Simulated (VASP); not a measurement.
# MgSe (001), 8 units: relaxation and electronic structure, part 2 of 3

Aim: model MgSe (001), 8 units by a slab and find how far its highest filled level lies below the vacuum.

VASP 6.6.1; PBE; plane waves and PAW (Mg, Se).

So far. Step 2 (Relaxing the slab): The run ended after 20 ionic steps, 0.175 eV below its first step, once the forces on the free atoms met EDIFFG = -0.03.

### Step 3. Potential and states of the slab

A static run writes the electrostatic potential without exchange and correlation (LVHAR), which is flat in the vacuum and gives the level to count from. The dipole correction cancels the field that unlike faces would set up across the vacuum.

The input, INCAR:

```
SYSTEM = MgSe
PREC = Normal
ENCUT = 300
EDIFF = 1E-06
NELM = 120
ISMEAR = 0
SIGMA = 0.05
LREAL = Auto
ALGO = Fast
GGA = PE
NBANDS = 68
LORBIT = 11
LWAVE = .FALSE.
LCHARG = .TRUE.
LASPH = .TRUE.
IDIPOL = 3
LDIPOL = .TRUE.
DIPOL = 0.5 0.5 0.5
LVHAR = .TRUE.
LVACPOTAV = .TRUE.
LELF = .TRUE.
NEDOS = 1500
```

The input, POSCAR:

```
MgSe
1.0
    3.8608030300      0.0000000000      0.0000000000
    0.0000000000      3.8608030300      0.0000000000
    0.0000000000      0.0000000000     37.1100000000
Mg Se
8 8
Direct
    0.5000000000      0.5000000000      0.2438902034
    0.0000000000      0.0000000000      0.3110445575
    0.5000000000      0.5000000000      0.3893412049
    0.0000000000      0.0000000000      0.4621220841
    0.5000000000      0.5000000000      0.5378779159
    0.0000000000      0.0000000000      0.6106587951
    0.5000000000      0.5000000000      0.6889554425
    0.0000000000      0.0000000000      0.7561097966
    0.0000000000      0.0000000000      0.2365379408
    0.5000000000      0.5000000000      0.3148299862
    0.0000000000      0.0000000000      0.3877332573
    0.5000000000      0.5000000000      0.4630884519
    0.0000000000      0.0000000000      0.5369115481
    0.5000000000      0.5000000000      0.6122667427
    0.0000000000      0.0000000000      0.6851700138
    0.5000000000      0.5000000000      0.7634620592
```

The input, KPOINTS:

```
Automatic mesh
0
Gamma
8 8 1
0 0 0
```

PAW data sets: Mg and Se (PBE family, release 64).

Started as:

```
mpirun -np 4 vasp_std
```

Output:

```text
[banner, memory and clock lines left out]
running    4 mpi-ranks, on    1 nodes
 distrk:  each k-point on    4 cores,    1 groups
 distr:  one band on    1 cores,    4 groups

 POSCAR found type information on POSCAR MgSe
 POSCAR found :  2 types and      16 ions
 LDA part: xc-table for (Slater+PW92), standard interpolation
 POSCAR, INCAR and KPOINTS ok, starting setup
 FFT: planning ... GRIDC
 FFT: planning ... GRID_SOFT
 FFT: planning ... GRID
 WAVECAR not read
 entering main loop
       N       E                     dE             d eps       ncg     rms          rms(c)
DAV:   1     0.245394557016E+03    0.24539E+03   -0.15542E+04  2056   0.470E+02
DAV:   2    -0.295454298179E+02   -0.27494E+03   -0.25660E+03  2688   0.118E+02
DAV:   3    -0.612909108400E+02   -0.31745E+02   -0.31371E+02  2520   0.401E+01
DAV:   4    -0.620748803509E+02   -0.78397E+00   -0.78301E+00  2656   0.726E+00
DAV:   5    -0.620882513170E+02   -0.13371E-01   -0.13367E-01  2592   0.927E-01    0.854E+00
RMM:   6    -0.597417777119E+02    0.23465E+01   -0.24254E+00  2165   0.283E+00    0.538E+00
RMM:   7    -0.593727814159E+02    0.36900E+00   -0.21113E+00  2374   0.273E+00    0.236E+00
RMM:   8    -0.593498443579E+02    0.22937E-01   -0.14975E-01  2487   0.908E-01    0.465E-01
RMM:   9    -0.593472461549E+02    0.25982E-02   -0.13550E-02  2691   0.293E-01    0.176E-01
RMM:  10    -0.593473098365E+02   -0.63682E-04   -0.27786E-03  2597   0.141E-01    0.103E-01
RMM:  11    -0.593473631730E+02   -0.53336E-04   -0.60385E-04  2729   0.698E-02    0.686E-02
RMM:  12    -0.593475154536E+02   -0.15228E-03   -0.25586E-04  2627   0.365E-02    0.486E-02
RMM:  13    -0.593475964807E+02   -0.81027E-04   -0.51038E-05  2747   0.181E-02    0.272E-02
RMM:  14    -0.593478548905E+02   -0.25841E-03   -0.40618E-05  2728   0.128E-02    0.135E-02
RMM:  15    -0.593479485043E+02   -0.93614E-04   -0.12146E-05  2633   0.654E-03    0.742E-03
RMM:  16    -0.593480154928E+02   -0.66988E-04   -0.58505E-06  2543   0.419E-03    0.345E-03
RMM:  17    -0.593480250085E+02   -0.95157E-05   -0.99436E-07  2327   0.191E-03    0.372E-03
RMM:  18    -0.593480380467E+02   -0.13038E-04   -0.67501E-07  2360   0.130E-03    0.542E-04
RMM:  19    -0.593480434315E+02   -0.53849E-05   -0.15358E-07  1972   0.641E-04    0.924E-04
RMM:  20    -0.593480499174E+02   -0.64859E-05   -0.80395E-08  1890   0.557E-04    0.538E-04
RMM:  21    -0.593480518233E+02   -0.19059E-05   -0.17815E-08  1758   0.460E-04    0.158E-04
RMM:  22    -0.593480526142E+02   -0.79090E-06   -0.14431E-08  1705   0.450E-04
|                                                                             |
|           W    W    AA    RRRRR   N    N  II  N    N   GGGG   !!!           |
|           W    W   A  A   R    R  NN   N  II  NN   N  G    G  !!!           |
|           W    W  A    A  R    R  N N  N  II  N N  N  G       !!!           |
|           W WW W  AAAAAA  RRRRR   N  N N  II  N  N N  G  GGG   !            |
|           WW  WW  A    A  R   R   N   NN  II  N   NN  G    G                |
|           W    W  A    A  R    R  N    N  II  N    N   GGGG   !!!           |
|                                                                             |
|     Did not find any points to average over, which means that no vacuum     |
|     field-free region was found. Please increase the size of  your cell     |
|     in the dimension of the dipole correction to obtain accurate            |
|     workfunction values.                                                    |
|                                                                             |

   1 F= -.59348053E+02 E0= -.59348053E+02  d E =-.599252E-11
```

It took 23 s on 4 MPI ranks of Intel Xeon 6975P-C (Granite Rapids), shared host; peak memory 0.64 GiB; 88 s of CPU time.

OUTCAR, selected parts (step 3):

```text
 Found     15 irreducible k-points:

   k-points           NKPTS =     15   k-points in BZ     NKDIM =     15   number of bands    NBANDS=     68

   NELECT =      64.0000    total number of electrons

 dipolmoment           0.000000      0.000000      0.000000 electrons x Angstroem

 E-fermi :  -0.0920

 k-point     1 :       0.0000    0.0000    0.0000
  band No.  band energies     occupation
    ...
     28      -0.5068      2.00000
     29      -0.5068      2.00000
     30      -0.4774      2.00000
     31      -0.3145      2.00000
     32      -0.3145      2.00000
     33       1.6923      0.00000
     34       1.8962      0.00000
     35       2.1808      0.00000
     36       2.1974      0.00000
     37       2.8066      0.00000
    ...

 k-point     2 :       0.1250    0.0000    0.0000
  band No.  band energies     occupation
    ...
     28      -0.7123      2.00000
     29      -0.4913      2.00000
     30      -0.4820      2.00000
     31      -0.3708      2.00000
     32      -0.3154      2.00000
     33       2.1900      0.00000
     34       2.4422      0.00000
     35       2.6701      0.00000
     36       2.7759      0.00000
     37       3.1891      0.00000
    ...

  Total       -0.2481195     -0.2481195      0.1926941      0.0000000      0.0000000      0.0000000
  in kB       -0.7186628     -0.7186628      0.5581266      0.0000000      0.0000000      0.0000000
  external PRESSURE =      -0.2930663 kB  Pullay stress =       0.0000000 kB

 POSITION                                       TOTAL-FORCE (eV/Angst)
 -----------------------------------------------------------------------------------
      1.93040      1.93040      9.05077         0.000000      0.000000     -0.003511
      0.00000      0.00000     11.54286         0.000000      0.000000      0.008054
      1.93040      1.93040     14.44845         0.000000     -0.000000      0.000681
      0.00000      0.00000     17.14935         0.000000     -0.000000      0.002776
      1.93040      1.93040     19.96065         0.000000      0.000000     -0.002776
      0.00000      0.00000     22.66155         0.000000     -0.000000     -0.000681
      1.93040      1.93040     25.56714         0.000000      0.000000     -0.008054
      0.00000      0.00000     28.05923         0.000000      0.000000      0.003511
      0.00000      0.00000      8.77792        -0.000000     -0.000000     -0.015998
      1.93040      1.93040     11.68334         0.000000     -0.000000      0.006969
      0.00000      0.00000     14.38878         0.000000     -0.000000     -0.002398
      1.93040      1.93040     17.18521         0.000000     -0.000000     -0.007078
      0.00000      0.00000     19.92479         0.000000     -0.000000      0.007078
      1.93040      1.93040     22.72122         0.000000      0.000000      0.002398
      0.00000      0.00000     25.42666         0.000000      0.000000     -0.006969
      1.93040      1.93040     28.33208         0.000000      0.000000      0.015998
 -----------------------------------------------------------------------------------
    total drift:                                0.000000     -0.000000      0.000000

  FREE ENERGIE OF THE ION-ELECTRON SYSTEM (eV)
  ---------------------------------------------------
  free  energy   TOTEN  =       -59.3480526142 eV

  energy  without entropy=      -59.3480526142  energy(sigma->0) =      -59.34805261

 vacuum level on the upper side and lower side of the slab         4.947         4.947

 total charge
# of ion       s       p       d       tot
------------------------------------------
    1        0.145   0.113   0.029   0.287
    2        0.142   0.118   0.032   0.292
    3        0.141   0.119   0.033   0.293
    4        0.141   0.119   0.032   0.292
    5        0.141   0.119   0.032   0.292
    6        0.141   0.119   0.033   0.293
    7        0.142   0.118   0.032   0.292
    8        0.145   0.113   0.029   0.287
    9        1.438   2.449   0.009   3.896
   10        1.435   2.503   0.013   3.950
   11        1.435   2.489   0.011   3.935
   12        1.435   2.496   0.012   3.942
   13        1.435   2.496   0.012   3.942
   14        1.435   2.489   0.011   3.935
   15        1.435   2.503   0.013   3.950
   16        1.438   2.449   0.009   3.896
--------------------------------------------------
tot         12.622  20.812   0.340  33.774

[... 7 parts as in an earlier step ...]

[... 6 further parts left out ...]
```

Numbers from this step:

```
electronic cycles                                 : 22
Fermi energy                                      : -0.092 eV
vacuum levels                                     : 4.947, 4.947 eV
ionisation potentials of the upper and lower face : 5.261, 5.261 eV
electron affinities of the upper and lower face   : 3.446, 3.446 eV
gap on the k-mesh                                 : 1.815 eV
least direct gap on the k-mesh                    : 2.007 eV
```

The density of states has structure finer than the step of the table below, so its rows give means over 0.5 eV, whole bins alone (the curve runs from -12.0 to 9.71 eV). Peaks (eV: height): total -11.44: 29.0, -3.86: 20.9, 6.45: 21.5, 7.42: 22.3; Mg s -3.86: 0.983, 3.46: 1.46, 3.99: 1.74, 4.69: 1.51; Mg p 6.45: 1.30, 6.72: 1.42, 7.07: 1.54, 7.42: 1.60; Se s -11.44: 20.7; Se p -1.57: 7.16, -1.21: 8.50, -0.95: 9.88, -0.51: 9.62.

Means over bins of 0.088 eV. The density of states by energy, zero at the valence-band top; means over each step; values in states/eV/cell:

| energy (eV) | total | Mg s | Mg p | Se s | Se p | Se d |
| --- | --- | --- | --- | --- | --- | --- |
| -11.5 | 19.1 | 0.0428 | 0.0834 | 13.5 | 0.0147 | 0.00155 |
| -11.0 | 1.56 | 0.00164 | 0.00392 | 1.13 | 0.00146 | 2.3e-5 |
| -10.5 | 0 | 0 | 0 | 0 | 0 | 0 |
| -10.0 | 0 | 0 | 0 | 0 | 0 | 0 |
| -9.5 | 0 | 0 | 0 | 0 | 0 | 0 |
| -9.0 | 0 | 0 | 0 | 0 | 0 | 0 |
| -8.5 | 0 | 0 | 0 | 0 | 0 | 0 |
| -8.0 | 0 | 0 | 0 | 0 | 0 | 0 |
| -7.5 | 0 | 0 | 0 | 0 | 0 | 0 |
| -7.0 | 0 | 0 | 0 | 0 | 0 | 0 |
| -6.5 | 0 | 0 | 0 | 0 | 0 | 0 |
| -6.0 | 0 | 0 | 0 | 0 | 0 | 0 |
| -5.5 | 0 | 0 | 0 | 0 | 0 | 0 |
| -5.0 | 0.0509 | 0.00414 | 2.3e-5 | 9.4e-5 | 0.0146 | 0 |
| -4.5 | 3.21 | 0.242 | 0.0123 | 0.0194 | 0.946 | 0.00194 |
| -4.0 | 11.5 | 0.597 | 0.170 | 0.142 | 3.58 | 0.0127 |
| -3.5 | 10.8 | 0.496 | 0.180 | 0.245 | 3.47 | 0.0131 |
| -3.0 | 5.05 | 0.179 | 0.104 | 0.108 | 1.73 | 0.0106 |
| -2.5 | 8.09 | 0.221 | 0.185 | 0.124 | 2.97 | 0.0214 |
| -2.0 | 11.2 | 0.162 | 0.296 | 0.0820 | 4.53 | 0.0320 |
| -1.5 | 12.9 | 0.115 | 0.318 | 0.0567 | 5.72 | 0.0328 |
| -1.0 | 16.3 | 0.0732 | 0.291 | 0.0652 | 7.80 | 0.0335 |
| -0.5 | 13.1 | 0.0101 | 0.144 | 0.0206 | 6.93 | 0.0146 |
| 0.0 | 3.30 | 0.00174 | 0.0350 | 0.00301 | 1.86 | 0.00127 |
| 0.5 | 0 | 0 | 0 | 0 | 0 | 0 |
| 1.0 | 0 | 0 | 0 | 0 | 0 | 0 |
| 1.5 | 0.0256 | 0.00680 | 1.2e-4 | 5.4e-4 | 2.5e-4 | 0.00127 |
| 2.0 | 0.486 | 0.120 | 0.00569 | 0.0161 | 0.0114 | 0.0234 |
| 2.5 | 1.83 | 0.405 | 0.0379 | 0.0620 | 0.0734 | 0.0907 |
| 3.0 | 2.34 | 0.435 | 0.0625 | 0.110 | 0.172 | 0.108 |
| 3.5 | 4.96 | 0.781 | 0.192 | 0.213 | 0.329 | 0.229 |
| 4.0 | 9.38 | 1.08 | 0.386 | 0.403 | 0.748 | 0.440 |
| 4.5 | 9.90 | 0.887 | 0.423 | 0.511 | 0.784 | 0.529 |
| 5.0 | 9.77 | 0.622 | 0.409 | 0.354 | 0.697 | 0.555 |
| 5.5 | 8.36 | 0.261 | 0.367 | 0.190 | 0.581 | 0.556 |
| 6.0 | 11.7 | 0.372 | 0.717 | 0.238 | 0.874 | 0.750 |
| 6.5 | 16.0 | 0.363 | 1.06 | 0.225 | 1.19 | 1.13 |
| 7.0 | 12.0 | 0.129 | 0.971 | 0.149 | 0.858 | 0.917 |
| 7.5 | 15.6 | 0.187 | 1.13 | 0.151 | 1.19 | 1.19 |
| 8.0 | 14.5 | 0.190 | 0.882 | 0.215 | 1.48 | 1.05 |
| 8.5 | 12.0 | 0.248 | 0.633 | 0.103 | 1.42 | 0.859 |
| 9.0 | 8.94 | 0.270 | 0.448 | 0.0578 | 1.21 | 0.600 |

The planar average of the electrostatic potential oscillates, so the rows of the table below give means over windows of 2.78 Å about each position, cut where the curve ends. Its maxima inside the range that stand out by 2 % of the span (Å: eV): 10.3: 2.35, 13.0: 3.01, 15.8: 2.77, 18.6: 2.92, 21.3: 2.77, 24.1: 3.01, 26.8: 2.35. Its minima: 8.9: -9.75, 11.6: -9.93, 14.4: -9.80, 17.2: -9.87, 19.9: -9.87, 22.7: -9.80, 25.5: -9.93, 28.2: -9.75.

Zero at the Fermi level. Table of planar average of the electrostatic potential by height; means over each step:

| height (Å) | planar average of the electrostatic potential (eV) |
| --- | --- |
| 1.39 | 5.04 |
| 4.17 | 5.04 |
| 6.95 | 3.44 |
| 9.73 | -3.34 |
| 12.51 | -3.18 |
| 15.29 | -3.24 |
| 18.07 | -3.22 |
| 20.85 | -3.26 |
| 23.63 | -3.16 |
| 26.41 | -3.42 |
| 29.19 | -1.30 |
| 31.97 | 5.03 |
| 34.75 | 5.04 |

Density of states in the PAW spheres, an atom over height of the layer and energy from the Fermi level.

Values in states/eV, 22 rows by 14 columns, each cell a mean:
```
0.00 0.00 0.00 0.00 0.00 0.00 0.00 0.00 0.00 0.00 0.00 0.00 0.00 0.00
0.00 0.00 0.00 0.01 0.01 0.00 0.03 0.03 0.00 0.01 0.01 0.00 0.00 0.00
0.44 0.02 0.01 0.34 0.27 0.02 0.52 0.52 0.02 0.27 0.34 0.01 0.02 0.44
1.03 0.04 0.04 0.89 0.55 0.04 0.86 0.86 0.04 0.55 0.89 0.04 0.04 1.03
1.33 0.05 0.07 0.88 0.43 0.05 0.92 0.92 0.05 0.43 0.88 0.07 0.05 1.33
0.69 0.05 0.07 0.82 0.51 0.07 0.88 0.88 0.07 0.51 0.82 0.07 0.05 0.69
0.61 0.06 0.05 0.63 0.32 0.06 0.64 0.64 0.06 0.32 0.63 0.05 0.06 0.61
0.62 0.08 0.06 0.63 0.32 0.06 0.55 0.55 0.06 0.32 0.63 0.06 0.08 0.62
0.41 0.06 0.04 0.30 0.19 0.05 0.35 0.35 0.05 0.19 0.30 0.04 0.06 0.41
0.22 0.03 0.04 0.23 0.13 0.04 0.26 0.26 0.04 0.13 0.23 0.04 0.03 0.22
0.32 0.07 0.06 0.37 0.14 0.05 0.32 0.32 0.05 0.14 0.37 0.06 0.07 0.32
0.47 0.13 0.11 0.77 0.36 0.11 0.60 0.60 0.11 0.36 0.77 0.11 0.13 0.47
0.20 0.06 0.10 0.52 0.25 0.09 0.43 0.43 0.09 0.25 0.52 0.10 0.06 0.20
0.05 0.02 0.04 0.16 0.11 0.04 0.16 0.16 0.04 0.11 0.16 0.04 0.02 0.05
0.00 0.00 0.00 0.01 0.01 0.01 0.02 0.02 0.01 0.01 0.01 0.00 0.00 0.00
0.00 0.00 0.00 0.00 0.00 0.00 0.00 0.00 0.00 0.00 0.00 0.00 0.00 0.00
0.00 0.00 0.00 0.00 0.00 0.00 0.00 0.00 0.00 0.00 0.00 0.00 0.00 0.00
0.00 0.00 0.00 0.00 0.00 0.00 0.00 0.00 0.00 0.00 0.00 0.00 0.00 0.00
0.00 0.00 0.00 0.00 0.00 0.00 0.00 0.00 0.00 0.00 0.00 0.00 0.00 0.00
0.00 0.00 0.00 0.00 0.00 0.00 0.00 0.00 0.00 0.00 0.00 0.00 0.00 0.00
0.00 0.00 0.00 0.00 0.00 0.00 0.00 0.00 0.00 0.00 0.00 0.00 0.00 0.00
0.00 0.00 0.00 0.00 0.00 0.00 0.00 0.00 0.00 0.00 0.00 0.00 0.00 0.00
```
Columns: height of the layer (Å) from 8.8 to 28.3 (not evenly spaced); rows upwards: energy from the Fermi level (eV) from -7.9 to 0.5.

Valence density in the ca plane at fractional y = 0.000, with atoms of Mg and Se within 0.2 Å of it. It is the smooth field of the valence electrons, not physical close to the nuclei.

Values in e/Å³, 6 rows by 16 columns, each cell a mean:
```
0.00 0.00 0.00 0.00 0.00 0.00 0.09 0.62 0.63 0.24 0.04 0.05 0.32 0.62 0.59 0.11
0.00 0.00 0.00 0.00 0.00 0.00 0.04 0.31 0.39 0.11 0.06 0.06 0.12 0.43 0.26 0.07
0.00 0.00 0.00 0.00 0.00 0.00 0.01 0.08 0.10 0.05 0.07 0.06 0.05 0.10 0.07 0.05
0.00 0.00 0.00 0.00 0.00 0.00 0.02 0.11 0.14 0.06 0.07 0.06 0.06 0.15 0.10 0.05
0.00 0.00 0.00 0.00 0.00 0.00 0.05 0.44 0.54 0.14 0.06 0.06 0.17 0.59 0.37 0.08
0.00 0.00 0.00 0.00 0.00 0.00 0.10 0.60 0.52 0.27 0.04 0.05 0.36 0.45 0.62 0.12
```
Columns run along c (16.0 Å, from fractional 0.02 to 0.46 of the cell), rows up along a (3.9 Å). Atoms in or near the plane, at fractional coordinates: Mg at (0.31, 0.00), Se at (0.24, 0.00), Se at (0.39, 0.00).

Electrostatic potential energy in the ca plane at fractional y = 0.000, with atoms of Mg and Se within 0.2 Å of it. With pseudopotentials it is smooth inside the atoms' cores, unlike the true potential.

Ten even steps from '0' (-44 eV) to '9' (5 eV), each cell a mean:
```
99999999999999999997101048875345788401017885
99999999999999999999621379986557899731268987
99999999999999999999988899998888999988899998
99999999999999999999999999999999999999999999
99999999999999999999999999999999999999999999
99999999999999999999999999999999999999999999
99999999999999999999999999999889999999999999
99999999999999999999865789987778899875589998
99999999999999999998300168975446898610038986
99999999999999999997124038874335788304217875
```
Columns run along c (16.0 Å, from fractional 0.02 to 0.46 of the cell; values clipped at the 3rd and 97th percentile), rows up along a (3.9 Å). Atoms in or near the plane, at fractional coordinates: Mg at (0.31, 0.00), Se at (0.24, 0.00), Se at (0.39, 0.00).

ELF in the ca plane at fractional y = 0.000, with atoms of Mg and Se within 0.2 Å of it. It is the smooth field of the valence electrons, not physical close to the nuclei.

Ten even steps from '0' (0.00) to '9' (0.87), each cell a mean:
```
00000000000000123589987899861000268997799862
00000000000004012479999998631000136999998731
00000000000000001247899875211111113689986311
00000000000000000012455432001111000245542100
00000000000000000000111110000111000011110000
00000000000000000011233321000111000123321000
00000000000000000135778764111111002578874210
00000000000000002468999987521000125899998521
00000000000000113579998899851000258998899852
00000000000000233689975799971000379995589973
```
Columns run along c (16.0 Å, from fractional 0.02 to 0.46 of the cell), rows up along a (3.9 Å). Atoms in or near the plane, at fractional coordinates: Mg at (0.31, 0.00), Se at (0.24, 0.00), Se at (0.39, 0.00).

The density of states holds every band computed, so its fall toward the upper end of the range is no gap.

The map of layer states is cut here 0.5 eV above the Fermi level, so it leaves out the states above that.

The vacuum level lies 5.26 eV above the highest filled level at the upper face; both faces agree, as the slab has next to no dipole.

The program found no field-free point at its default tolerance, but its printed level agrees with the flat part of the planar average.

(Part 2 of 3 ends here.)

[Lines on the potential files, build, host, timing and source positions are cut from VASP's logs without a mark.]

[Logs are printed without paths, hosts, clocks, repeated set-up lines and the standing remarks that a program may print on its own settings, such as how far it seeks lower states.]

[Hosts, paths, dates, database ids (printed as entryN), source tags and the programs' standing remarks are cut or masked in the printed files.]

[In band tables of VASP the shares of atoms and orbitals are scaled to a sum of 1 inside the atoms' spheres.]

[Runs that stopped without an error message from VASP are left out.]
